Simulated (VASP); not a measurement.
Calculation: vdW-DF-cx, VASP's PBE PAW potentials (set 64) (plane waves; VASP 6.6.1).

The input files of a VASP run:

**INCAR**
```
SYSTEM = PbI2
PREC = Accurate
ENCUT = 520
EDIFF = 1E-7
NELM = 100
ALGO = Normal
LREAL = .FALSE.
LASPH = .TRUE.
ISMEAR = 0
SIGMA = 0.05
GGA = CX
LUSE_VDW = .TRUE.
AGGAC = 0.0
LMAXMIX = 4
LWAVE = .FALSE.
LCHARG = .FALSE.
ISIF = 4
IBRION = 2
NSW = 30
EDIFFG = -0.01
```

POSCAR:
```
PbI2
1.0
  2.2201361909  -3.8453888350   0.0000000000
  2.2201361909   3.8453888350   0.0000000000
  0.0000000000   0.0000000000   6.8820459532
Pb I
1 2
direct
  0.0000000000   0.0000000000   0.0000000000
  0.3333330000   0.6666670000   0.2690271980
  0.6666670000   0.3333330000   0.7309728020
```

KPOINTS:
```
Regular mesh
0
gamma
 6 6 3
0 0 0
```

POTCAR, in this order: Pb_d I (PBE.64 set). Program: vasp_std.

The run wrote:

### OSZICAR
```
       N       E                     dE             d eps       ncg     rms          rms(c)
DAV:   1     0.239026055991E+03    0.23903E+03   -0.12049E+04   612   0.139E+03
DAV:   2     0.196058645716E+02   -0.21942E+03   -0.21420E+03   696   0.334E+02
DAV:   3    -0.922763289657E+00   -0.20529E+02   -0.20353E+02   764   0.107E+02
DAV:   4    -0.170391213966E+01   -0.78115E+00   -0.77960E+00   828   0.249E+01
DAV:   5    -0.171584462209E+01   -0.11932E-01   -0.11931E-01   768   0.279E+00    0.405E+00
DAV:   6    -0.159135862630E+01    0.12449E+00   -0.33056E-01   784   0.443E+00    0.265E+00
DAV:   7    -0.159205024156E+01   -0.69162E-03   -0.14427E-01   750   0.212E+00    0.914E-01
DAV:   8    -0.159295959192E+01   -0.90935E-03   -0.19226E-02   650   0.136E+00    0.228E-01
DAV:   9    -0.159321923145E+01   -0.25964E-03   -0.17065E-03   654   0.344E-01    0.872E-02
DAV:  10    -0.159333819908E+01   -0.11897E-03   -0.23460E-04   640   0.127E-01    0.256E-02
DAV:  11    -0.159335056523E+01   -0.12366E-04   -0.20969E-05   810   0.320E-02    0.973E-03
DAV:  12    -0.159335467710E+01   -0.41119E-05   -0.80999E-06   644   0.183E-02    0.179E-03
DAV:  13    -0.159335487541E+01   -0.19830E-06   -0.35314E-07   778   0.422E-03    0.126E-03
DAV:  14    -0.159335501116E+01   -0.13575E-06   -0.23551E-07   488   0.335E-03    0.276E-04
DAV:  15    -0.159335502793E+01   -0.16773E-07   -0.23166E-08   382   0.105E-03
   1 F= -.15933550E+01 E0= -.15933550E+01  d E =-.159336E+01
       N       E                     dE             d eps       ncg     rms          rms(c)
DAV:   1    -0.160180666461E+01   -0.84517E-02   -0.41477E-01   616   0.305E+00    0.208E-01
DAV:   2    -0.160335866554E+01   -0.15520E-02   -0.18276E-02   674   0.843E-01    0.779E-02
DAV:   3    -0.160332025197E+01    0.38414E-04   -0.34654E-04   744   0.162E-01    0.644E-02
DAV:   4    -0.160328578143E+01    0.34471E-04   -0.44638E-05   822   0.754E-02    0.218E-02
DAV:   5    -0.160328077413E+01    0.50073E-05   -0.17596E-05   906   0.451E-02    0.862E-03
DAV:   6    -0.160328087107E+01   -0.96936E-07   -0.13090E-06   644   0.890E-03    0.668E-03
DAV:   7    -0.160328091250E+01   -0.41432E-07   -0.12566E-07   380   0.272E-03
   2 F= -.16032809E+01 E0= -.16032809E+01  d E =-.992588E-02
       N       E                     dE             d eps       ncg     rms          rms(c)
DAV:   1    -0.160277474709E+01    0.50612E-03   -0.37211E+00   612   0.913E+00    0.635E-01
DAV:   2    -0.161742647831E+01   -0.14652E-01   -0.17209E-01   666   0.253E+00    0.256E-01
DAV:   3    -0.161705196949E+01    0.37451E-03   -0.32642E-03   728   0.483E-01    0.217E-01
DAV:   4    -0.161673997209E+01    0.31200E-03   -0.40712E-04   898   0.204E-01    0.806E-02
DAV:   5    -0.161668034715E+01    0.59625E-04   -0.17393E-04   894   0.142E-01    0.219E-02
DAV:   6    -0.161668236467E+01   -0.20175E-05   -0.17985E-05   644   0.313E-02    0.218E-02
DAV:   7    -0.161668268082E+01   -0.31614E-06   -0.78935E-07   716   0.746E-03    0.150E-02
DAV:   8    -0.161668305795E+01   -0.37714E-06   -0.96590E-07   624   0.734E-03    0.875E-04
DAV:   9    -0.161668306152E+01   -0.35634E-08   -0.68017E-08   348   0.216E-03
   3 F= -.16166831E+01 E0= -.16166831E+01  d E =-.233280E-01
       N       E                     dE             d eps       ncg     rms          rms(c)
DAV:   1    -0.161668165414E+01    0.14038E-05   -0.74309E-03   616   0.407E-01    0.283E-02
DAV:   2    -0.161670878894E+01   -0.27135E-04   -0.31924E-04   660   0.113E-01    0.106E-02
DAV:   3    -0.161670803580E+01    0.75314E-06   -0.62199E-06   732   0.218E-02    0.874E-03
DAV:   4    -0.161670725217E+01    0.78363E-06   -0.85100E-07   808   0.105E-02    0.289E-03
DAV:   5    -0.161670706759E+01    0.18458E-06   -0.19924E-07   386   0.554E-03    0.942E-04
DAV:   6    -0.161670706703E+01    0.56252E-09   -0.10732E-07   318   0.377E-03
   4 F= -.16167071E+01 E0= -.16167071E+01  d E =-.233520E-01
       N       E                     dE             d eps       ncg     rms          rms(c)
DAV:   1    -0.161753899741E+01   -0.83193E-03   -0.43978E-02   612   0.151E+00    0.138E-01
DAV:   2    -0.161716011129E+01    0.37889E-03   -0.17361E-03   808   0.435E-01    0.814E-02
DAV:   3    -0.161694307091E+01    0.21704E-03   -0.28537E-04   770   0.205E-01    0.340E-02
DAV:   4    -0.161692039650E+01    0.22674E-04   -0.70836E-05   826   0.991E-02    0.783E-03
DAV:   5    -0.161692092103E+01   -0.52453E-06   -0.59529E-06   892   0.225E-02    0.418E-03
DAV:   6    -0.161692112400E+01   -0.20297E-06   -0.38632E-07   602   0.550E-03    0.155E-03
DAV:   7    -0.161692120057E+01   -0.76573E-07   -0.94115E-08   422   0.231E-03
   5 F= -.16169212E+01 E0= -.16169212E+01  d E =-.214134E-03
       N       E                     dE             d eps       ncg     rms          rms(c)
DAV:   1    -0.162155825347E+01   -0.46371E-02   -0.31410E-01   612   0.403E+00    0.367E-01
DAV:   2    -0.161886045890E+01    0.26978E-02   -0.12247E-02   694   0.105E+00    0.217E-01
DAV:   3    -0.161733948284E+01    0.15210E-02   -0.20247E-03   712   0.456E-01    0.925E-02
DAV:   4    -0.161716668428E+01    0.17280E-03   -0.42944E-04   834   0.259E-01    0.233E-02
DAV:   5    -0.161717084881E+01   -0.41645E-05   -0.51605E-05   848   0.616E-02    0.118E-02
DAV:   6    -0.161717225955E+01   -0.14107E-05   -0.28640E-06   626   0.152E-02    0.447E-03
DAV:   7    -0.161717291092E+01   -0.65137E-06   -0.82136E-07   648   0.700E-03    0.167E-03
DAV:   8    -0.161717293710E+01   -0.26175E-07   -0.40909E-08   370   0.218E-03
   6 F= -.16171729E+01 E0= -.16171729E+01  d E =-.465870E-03
```

**OUTCAR**
```
------------------------ aborting loop because EDIFF is reached ----------------------------------------
  FORCE on cell =-STRESS in cart. coord.  units (eV):
  Direction    XX          YY          ZZ          XY          YZ          ZX
  --------------------------------------------------------------------------------------
  Total        0.6976458      0.6976458      0.6974590      0.0000000     -0.0000000      0.0000000
  in kB        9.5121371      9.5121382      9.5095903      0.0000000     -0.0000000      0.0000000
  external PRESSURE =       9.5112885 kB  Pullay stress =       0.0000000 kB
  volume of cell :      117.51
      direct lattice vectors                 reciprocal lattice vectors
     2.223656763 -3.851486700 -0.000000000     0.224854846 -0.129819999  0.000000000
     2.223656763  3.851486700  0.000000000     0.224854846  0.129819999 -0.000000000
     0.000000000  0.000000000  6.860271308     0.000000000 -0.000000000  0.145766830
  FREE ENERGIE OF THE ION-ELECTRON SYSTEM (eV)
  ---------------------------------------------------
  free  energy   TOTEN  =        -1.6171729371 eV

  energy  without entropy=       -1.6171729371  energy(sigma->0) =       -1.61717294

 reached required accuracy - stopping structural energy minimisation
```
(Selected blocks of OUTCAR.)

### CONTCAR
```
PbI2
   1.00000000000000
     2.2236567630926074   -3.8514866998555348   -0.0000000000000000
     2.2236567630926074    3.8514866998555348    0.0000000000000000
     0.0000000000000000    0.0000000000000000    6.8602713084356726
  Pb              I
     1     2
Direct
     0.0000000000000000    0.0000000000000000    1.0000000000000000
     0.3333330000000032    0.6666669999999968    0.2792396268557668
     0.6666669999999968    0.3333330000000032    0.7207603731442332
```

OUTCAR:
```
 val. band max:        3.2909530450   @ k =   0.0000   0.0000   0.3333

 cond. band min:       5.6061274027   @ k =   0.0000   0.0000   0.3333


 Fermi energy:         3.5777112773

 k-point     1 :       0.0000    0.0000    0.0000
  band No.  band energies     occupation
      1     -12.8705      2.00000
      2     -12.8705      2.00000
      3     -12.8483      2.00000
      4     -12.8422      2.00000
      5     -12.8422      2.00000
      6      -9.2082      2.00000
      7      -8.3424      2.00000
      8      -3.9364      2.00000
      9       1.9855      2.00000
     10       2.2950      2.00000
     11       2.2950      2.00000
     12       2.3005      2.00000
     13       2.3005      2.00000
     14       2.4350      2.00000
     15       5.8588      0.00000
     16       6.6586      0.00000
     17       6.6586      0.00000
     18       9.9160      0.00000

 k-point     2 :       0.1667    0.0000    0.0000
  band No.  band energies     occupation
      1     -12.8808      2.00000
      2     -12.8652      2.00000
      3     -12.8471      2.00000
      4     -12.8434      2.00000
      5     -12.8414      2.00000
      6      -9.0692      2.00000
      7      -8.2791      2.00000
      8      -3.9654      2.00000
      9       0.8599      2.00000
     10       1.4827      2.00000
     11       1.7704      2.00000
     12       2.5520      2.00000
     13       2.6264      2.00000
     14       3.0622      2.00000
     15       6.0942      0.00000
     16       6.4897      0.00000
     17       6.7561      0.00000
     18       9.4662      0.00000

 k-point     3 :       0.3333    0.0000    0.0000
  band No.  band energies     occupation
      1     -12.9046      2.00000
      2     -12.8589      2.00000
      3     -12.8530      2.00000
      4     -12.8356      2.00000
      5     -12.8342      2.00000
      6      -8.7240      2.00000
      7      -8.1843      2.00000
      8      -4.1288      2.00000
      9       0.2095      2.00000
...
```

Unless said otherwise, spin-orbit coupling is left out, though it shifts the bands of the heavy elements here.

The compound is PbI2 in the 1T layered structure. This cell is one point of a volume scan, at 0.94 of the reference volume. Symmetry was kept, so distortions that lower it aren't found.
